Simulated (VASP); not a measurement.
# ScRu2 (I4/mmm) in VASP: further runs

One crystal, ScRu2, is run at these levels: PBE; tasks: single point.

Everything below comes from runs of VASP 6.6.1. Logs are shortened: lines on timing, memory, paths and dates and some standing lists are left out, and cuts for length are marked.

### Step 1. Starting point

It takes space group I4/mmm (No. 139, tetragonal). The conventional cell has a = 3.140 Å, b = 3.140 Å, c = 11.035 Å, α = 90.00°, β = 90.00°, γ = 90.00°. Around Ru (site symmetry 4mm) lie 4 Sc at 2.84 Å and 8 Ru at 2.98 to 3.14 Å. Sc (site symmetry 4/mmm) has 8 Ru at 2.84 Å and 4 Sc at 3.14 Å as nearest neighbours.

The cell was built by a generator and needn't be a form met in nature.

### Step 2. Single point, PBE

File INCAR:

```
PREC = Accurate
ENCUT = 520
EDIFF = 1E-6
ISMEAR = -1
SIGMA = 0.1
LREAL = False
LASPH = True
NELM = 80
ALGO = Normal
ISIF = 2
LWAVE = False
LCHARG = True
GGA = PE
LELF = True
LVHAR = True
NBANDS = 26
```

File KPOINTS:

```
regular mesh
0
Gamma
  6 6 6
```

File POSCAR:

```
ScRu2
1.0
    0.0000000000      3.1396160000      0.0000000000
    3.1396160000      0.0000000000      0.0000000000
    1.5698080000      1.5698080000     -5.5173560000
Ru Sc
2 1
Direct
    0.3400000000      0.3400000000      0.3200000000
    0.6600000000      0.6600000000      0.6800000000
    0.0000000000      0.0000000000      0.0000000000
```

Potentials or basis: VASP PAW PBE potentials, release 64 (Ru_pv, Sc_sv).

The run is started by

```console
> cat potpaw_PBE.64/Ru_pv/POTCAR potpaw_PBE.64/Sc_sv/POTCAR > POTCAR
> mpirun -np 1 vasp_std > vasp.out
```

OUTCAR:

```text
PREC = Accurate
   ENCUT = 520
   EDIFF = 1E-6
   ISMEAR = -1
   LREAL = False
   LASPH = True
   NELM = 80
   ISIF = 2
   GGA = PE

 ion  position               nearest neighbor table
   1  0.340  0.340  0.320-   3 2.84   3 2.84   3 2.84   3 2.84   2 2.98   2 2.98   2 2.98   2 2.98

   2  0.660  0.660  0.680-   3 2.84   3 2.84   3 2.84   3 2.84   1 2.98   1 2.98   1 2.98   1 2.98

   3  0.000  0.000  0.000-   2 2.84   1 2.84   2 2.84   1 2.84   1 2.84   2 2.84   2 2.84   1 2.84

  LATTYP: Found a body centered tetragonal cell.
 ALAT       =     3.1396160000
 C/A-ratio  =     3.5146693099

  Lattice vectors:

 A1 = (  -1.5698080000,   1.5698080000,   5.5173560000)
 A2 = (   1.5698080000,  -1.5698080000,   5.5173560000)
 A3 = (   1.5698080000,   1.5698080000,  -5.5173560000)

Analysis of symmetry for initial positions (statically):
=====================================================================
 Subroutine PRICEL returns:
 Original cell was already a primitive cell.

 Routine SETGRP: Setting up the symmetry group for a
 body centered tetragonal supercell.

 Subroutine GETGRP returns: Found 16 space group operations
 (whereof 16 operations were pure point group operations)
 out of a pool of 16 trial point group operations.

The static configuration has the point symmetry D_4h.

Analysis of symmetry for dynamics (positions and initial velocities):
=====================================================================
 Subroutine PRICEL returns:
 Original cell was already a primitive cell.

 Routine SETGRP: Setting up the symmetry group for a
 body centered tetragonal supercell.

 Subroutine GETGRP returns: Found 16 space group operations
 (whereof 16 operations were pure point group operations)
 out of a pool of 16 trial point group operations.

The dynamic configuration has the point symmetry D_4h.

 Subroutine INISYM returns: Found 16 space group operations
 (whereof 16 operations are pure point group operations),
 and found     1 'primitive' translations

----------------------------------------------------------------------------------------

                                     Primitive cell

  volume of cell :      54.3856

  direct lattice vectors                    reciprocal lattice vectors
     0.000000000  3.139616000  0.000000000     0.000000000  0.318510289  0.090623117
     3.139616000  0.000000000  0.000000000     0.318510289  0.000000000  0.090623117
     1.569808000  1.569808000 -5.517356000     0.000000000  0.000000000 -0.181246235

  length of vectors
     3.139616000  3.139616000  5.947252437     0.331151557  0.331151557  0.181246235

  position of ions in fractional coordinates (direct lattice)
     0.340000000  0.340000000  0.320000000
     0.660000000  0.660000000  0.680000000
     0.000000000  0.000000000  0.000000000

  ion indices of the primitive-cell ions
   primitive index   ion index
                 1           1
                 2           2
                 3           3

----------------------------------------------------------------------------------------

 KPOINTS: regular mesh

Automatic generation of k-mesh.
 Grid dimensions read from file:
 generate k-points for:    6    6    6

 Generating k-lattice:

  Cartesian coordinates                     Fractional coordinates (reciprocal lattice)
     0.000000000  0.053085048  0.015103853     0.166666667  0.000000000  0.000000000
     0.053085048  0.000000000  0.015103853     0.000000000  0.166666667  0.000000000
     0.000000000  0.000000000 -0.030207706     0.000000000  0.000000000  0.166666667

  Length of vectors
     0.055191926  0.055191926  0.030207706

  Shift w.r.t. Gamma in fractional coordinates (k-lattice)
     0.000000000  0.000000000  0.000000000

 Subroutine IBZKPT returns following result:
 ===========================================

 Found     30 irreducible k-points:

 Following reciprocal coordinates:
            Coordinates               Weight
  0.000000  0.000000  0.000000      1.000000
  0.166667  0.000000  0.000000      8.000000
  0.333333  0.000000 -0.000000      8.000000
  0.500000  0.000000 -0.000000      4.000000
  0.166667  0.166667  0.000000      8.000000
  0.333333  0.166667 -0.000000     16.000000
[... 16 lines left out ...]
 -0.333333 -0.333333  0.166667      4.000000
 -0.166667 -0.333333  0.166667     16.000000
 [... further k-points ...]
   k-points           NKPTS =     30   k-points in BZ     NKDIM =     30   number of bands    NBANDS=     26
   number of dos      NEDOS =    301   number of ions     NIONS =      3
   total plane-waves  NPLWV =  27648
   dimension x,y,z NGX =    24 NGY =   24 NGZ =   48
   dimension x,y,z NGXF=    48 NGYF=   48 NGZF=   96
   ions per type =               2   1
   NGX,Y,Z   is equivalent  to a cutoff of  12.71, 12.71, 13.42 a.u.
   NGXF,Y,Z  is equivalent  to a cutoff of  25.42, 25.42, 26.84 a.u.
 SYSTEM =  unknown system
   PREC   = accura    normal or accurate (medium, high low for compatibility)
   ISTART =      0    job   : 0-new  1-cont  2-samecut
   ICHARG =      2    charge: 1-file 2-atom 10-const
   ISPIN  =      1    spin polarized calculation?
   LNONCOLLINEAR =      F non collinear calculations
   LSORBIT =      F    spin-orbit coupling
   LASPH  =      T    aspherical Exc in radial PAW
   ENCUT  =  520.0 eV  38.22 Ry    6.18 a.u.   5.84  5.84 11.06*2*pi/ulx,y,z
   NELM   =     80;   NELMIN=  2; NELMDL= -5     # of ELM steps
   EDIFF  = 0.1E-05   stopping-criterion for ELM
   LREAL  =      F    real-space projection
   EDIFFG = 0.1E-04   stopping-criterion for IOM
   NSW    =      0    number of steps for IOM
   IBRION =     -1    ionic relax: 0-MD 1-quasi-New 2-CG
   NFREE  =      0    steps in history (QN), initial steepest desc. (CG)
   ISIF   =      2    stress and relaxation
   ISYM   =      2    0-nonsym 1-usesym 2-fastsym
   POTIM  = 0.5000    time-step for ionic-motion
   TEBEG  =    0.0;   TEEND  =   0.0 temperature during run
   PSTRESS=    0.0 pullay stress
   NELECT =      39.0000    total number of electrons
   NUPDOWN=      -1.0000    fix difference up-down
   EMIN   =  10.00;   EMAX   =-10.00  energy-range for DOS
   EFERMI =   0.00;   METHOD = LEGACY
   ISMEAR =    -1;   SIGMA  =   0.10  broadening in eV -4-tet -1-fermi 0-gaus
   EFERMI_NEDOS =   21; number of points for ismear=-14 and -15
   IALGO  =     38    algorithm
   IMIX   =      4    mixing-type and parameters
     AMIX     =   0.40;   BMIX     =  1.00
     AMIX_MAG =   1.60;   BMIX_MAG =  1.00
  volume/ion in A,a.u.               =      18.13       122.34
  Fermi-wavevector in a.u.,A,eV,Ry     =   1.465329  2.769069 29.214263  2.147188
  Thomas-Fermi vector in A             =   2.581198
   LORBIT       =      0    0 simple, 1 ext, 2 COOP (PROOUT), +10 PAW based schemes
   GGA     = PE    functional components
   LHFCALC =     F    Hartree Fock is set to
   AEXX    =    0.0000 exact exchange contribution
   IVDW    =     0    specifies the selected vdW correction
   LEPSILON=     F    determine dielectric tensor
   LRPA    =     F    only Hartree local field effects (RPA)
 non-spin polarized calculation
  energy-cutoff  :      520.00
  volume of cell :       54.39
 maximum number of plane-waves:      1486
   NGX = 11   NGY = 11   NGZ = 21

 number of electron      39.0000004 magnetization

 Free energy of the ion-electron system (eV)
  ---------------------------------------------------
  ext. energy  EPLUGINS =         0.00000000
  ---------------------------------------------------
  free energy    TOTEN  =       -24.22656859 eV

  energy without entropy =      -24.05583849  energy(sigma->0) =      -24.14120354

 E-fermi :   7.2563     XC(G=0): -11.9645

 val. band max:        7.2458602508   @ k =   0.3333   0.1667  -0.0000
 cond. band min:       7.2661485000   @ k =   0.1667   0.1667   0.0000
 fundamental gap:      0.0202882491
 Fermi energy:         7.2562645814

 k-point     1 :       0.0000    0.0000    0.0000
  band No.  band energies     occupation
      1     -41.5353      2.00000
      2     -35.0600      2.00000
      3     -34.9152      2.00000
      4     -34.9152      2.00000
      5     -34.9060      2.00000
      6     -34.8399      2.00000
[... 18 lines left out ...]
     25      10.6137      0.00000
     26      10.6138      0.00000

 k-point     2 :       0.1667    0.0000    0.0000
  band No.  band energies     occupation
      1     -41.5269      2.00000
      2     -35.0561      2.00000
      3     -34.9641      2.00000
      4     -34.9078      2.00000
      5     -34.8872      2.00000
      6     -34.8641      2.00000
[... 18 lines left out ...]
     25      11.0658      0.00000
     26      11.1253      0.00000

 k-point     3 :       0.3333    0.0000   -0.0000
  band No.  band energies     occupation
      1     -41.5100      2.00000
      2     -35.0524      2.00000
      3     -35.0226      2.00000
      4     -34.9047      2.00000
      5     -34.8920      2.00000
      6     -34.8895      2.00000
[... 18 lines left out ...]
     25      10.8164      0.00000
     26      11.1244      0.00000

 k-point     4 :       0.5000    0.0000   -0.0000
  band No.  band energies     occupation
      1     -41.5016      2.00000
      2     -35.0565      2.00000
      3     -35.0466      2.00000
      4     -34.9146      2.00000
      5     -34.9038      2.00000
      6     -34.8688      2.00000
[... 18 lines left out ...]
     25       9.4640      0.00000
     26      10.8602      0.00000
[... 496 lines left out ...]
      1     -41.4929      2.00000
      2     -35.0452      2.00000
      3     -35.0399      2.00000
      4     -34.9311      2.00000
      5     -34.9229      2.00000
      6     -34.8825      2.00000
[... 18 lines left out ...]
     25       9.7570      0.00000
     26      11.5604      0.00000

 k-point    23 :      -0.3333   -0.3333    0.1667
  band No.  band energies     occupation
      1     -41.4842      2.00000
      2     -35.0252      2.00000
      3     -35.0044      2.00000
      4     -34.9876      2.00000
      5     -34.9396      2.00000
      6     -34.8989      2.00000
[... 18 lines left out ...]
     25      11.0941      0.00000
     26      11.7613      0.00000

 k-point    24 :      -0.1667   -0.3333    0.1667
  band No.  band energies     occupation
      1     -41.5015      2.00000
      2     -35.0357      2.00000
      3     -35.0150      2.00000
      4     -34.9408      2.00000
      5     -34.9138      2.00000
      6     -34.8808      2.00000
[... 18 lines left out ...]
     25      10.5198      0.00000
     26      11.0109      0.00000

 [... further k-points ...]

------------------------ aborting loop because EDIFF is reached ----------------------------------------

  FORCE on cell =-STRESS in cart. coord.  units (eV):
  Direction    XX          YY          ZZ          XY          YZ          ZX
  --------------------------------------------------------------------------------------
  -------------------------------------------------------------------------------------
  Total       -4.7613221     -4.7613221     -8.1532602      0.0000000      0.0000000     -0.0000000
  in kB     -140.2665357   -140.2665357   -240.1915983      0.0000000      0.0000000     -0.0000000
  external PRESSURE =    -173.5748899 kB  Pullay stress =       0.0000000 kB

 VOLUME and BASIS-vectors are now :
 -----------------------------------------------------------------------------
  energy-cutoff  :      520.00
  volume of cell :       54.39
      direct lattice vectors                 reciprocal lattice vectors
     0.000000000  3.139616000  0.000000000     0.000000000  0.318510289  0.090623117
     3.139616000  0.000000000  0.000000000     0.318510289  0.000000000  0.090623117
     1.569808000  1.569808000 -5.517356000     0.000000000  0.000000000 -0.181246235

 POSITION                                       TOTAL-FORCE (eV/Angst)
 -----------------------------------------------------------------------------------
      1.56981      1.56981     -1.76555        -0.000000     -0.000000     -1.449006
      3.13962      3.13962     -3.75180         0.000000      0.000000      1.449006
      0.00000      0.00000      0.00000         0.000000      0.000000      0.000000
 -----------------------------------------------------------------------------------
    total drift:                                0.000000      0.000000     -0.000000

  FREE ENERGIE OF THE ION-ELECTRON SYSTEM (eV)
  ---------------------------------------------------
  free  energy   TOTEN  =       -24.2265685935 eV

  energy  without entropy=      -24.0558384857  energy(sigma->0) =      -24.14120354
```

Run time: 59 s. Hardware: 1 thread of Intel Xeon Platinum 8175M at 2.50GHz (Skylake/Cascade Lake), shared host; peak memory 0.19 GiB.

Results:

| Property | Result |
| --- | --- |
| Free energy | -24.2266 eV |
| Pressure | -17.4 GPa |
| Largest force | 1.449 eV/Å |
| Band gap on the k mesh | none (metal or under the smearing width) |

Forces in eV/Å, atoms in the order of the input:
```
Ru   0.000  0.000 -1.449
Ru   0.000  0.000  1.449
Sc   0.000  0.000  0.000
```

Stress tensor (GPa, compression positive):
```
-14.03   0.00   0.00
  0.00 -14.03   0.00
  0.00   0.00 -24.02
```

Caveat: so large a pressure means that the cell lies far from this level's equilibrium, or that cutoff or potentials fall short; forces of over 1 eV/Å show positions far from the minimum, so gaps and moduli don't describe the material at rest.

### Step 3. Single point, PBE

File INCAR:

```
SYSTEM = ScRu2
  ALGO = Normal
  EDIFF = 1E-6
  ENCUT = 520
  GGA = PE
  ISIF = 2
  ISMEAR = -1
  LASPH = .True.
  LCHARG = .False.
  LREAL = .False.
  LWAVE = .False.
  NBANDS = 26
  NELM = 60
  PREC = Accurate
  SIGMA = 0.1
```

File KPOINTS:

```
k-points
0
Gamma
  6 6 6
  0 0 0
```

POSCAR is that of step 2.

Potentials or basis: VASP PAW PBE potentials, release 64 (Ru_pv, Sc_sv).

The run is started by

```console
> cat potpaw_PBE.64/Ru_pv/POTCAR potpaw_PBE.64/Sc_sv/POTCAR > POTCAR
> mpirun -np 1 vasp_std > vasp.out
```

Run time: 51 s. Hardware: 1 thread of Intel Xeon Platinum 8175M at 2.50GHz (Skylake/Cascade Lake), shared host; peak memory 0.19 GiB.

The run converged. Its results:

| Quantity | Value |
| --- | --- |
| Free energy | -24.2266 eV |
| Pressure | -17.4 GPa |
| Largest force | 1.449 eV/Å |
| Band gap on the k mesh | none (metal or under the smearing width) |

Forces on the atoms (eV/Å):
```
Ru   0.000  0.000 -1.449
Ru   0.000  0.000  1.449
Sc   0.000  0.000  0.000
```

Stress tensor (GPa, compression positive):
```
-14.03   0.00   0.00
  0.00 -14.03   0.00
  0.00   0.00 -24.02
```

Levels at points of the mesh, in eV from the Fermi level:
| k point | band 16 | band 17 | band 18 | band 19 | band 20 | band 21 | band 22 | band 23 | band 24 | band 25 |
| --- | --- | --- | --- | --- | --- | --- | --- | --- | --- | --- |
| (0.00, 0.00, 0.00) | -1.28 | -1.28 | -0.39 | 0.04 | 0.04 | 0.51 | 0.95 | 1.63 | 2.06 | 3.36 |
| (0.50, 0.00, 0.00) | -1.33 | -1.33 | -1.10 | -0.51 | 0.29 | 1.02 | 1.28 | 1.57 | 1.91 | 2.21 |
| (0.50, 0.50, 0.00) | -1.69 | -1.23 | 0.41 | 0.67 | 0.95 | 0.96 | 1.64 | 2.25 | 3.62 | 4.15 |
| (0.00, 0.00, 0.50) | -1.28 | -1.28 | -0.24 | -0.16 | -0.16 | -0.03 | 0.30 | 1.26 | 3.27 | 4.02 |

Caveat: so large a pressure means that the cell lies far from this level's equilibrium, or that cutoff or potentials fall short; forces of over 1 eV/Å show positions far from the minimum, so gaps and moduli don't describe the material at rest.
